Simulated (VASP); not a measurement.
Consider the following.

```yaml
crystal:
  lattice:
    - [1.79147, -3.10292, 0.00000]
    - [1.79147, 3.10292, 0.00000]
    - [0.00000, 0.00000, 5.53475]
  atoms:
    - { symbol: Er, position: [0.33333, 0.66667, 0.25000] }
    - { symbol: Er, position: [0.66667, 0.33333, 0.75000] }
```

Calculation: PBE GGA, VASP's PBE PAW potentials (set 64) (plane waves; VASP). Numerical set-up: 400 eV cut-off, 13×13×8 Γ-centred mesh, tetrahedra with Blöchl corrections, potentials Er_3.

The 4f electrons are frozen in the core of the lanthanide potential, so the 4f levels and their magnetism are missing from this metal.

**Question.** The job: Er (hcp), 2 atoms, PBE, static run, 400 eV, 13×13×8 Γ-centred mesh. Roughly how much core time does it take on a busy server core?

**Answer.** About 70 core-seconds (one run on a shared machine, a rough figure). It had 105 irreducible k-points, 13 bands, up to 1134 plane waves and 13 electronic steps.

The crystal is elemental Er in the hcp structure. It was relaxed first.
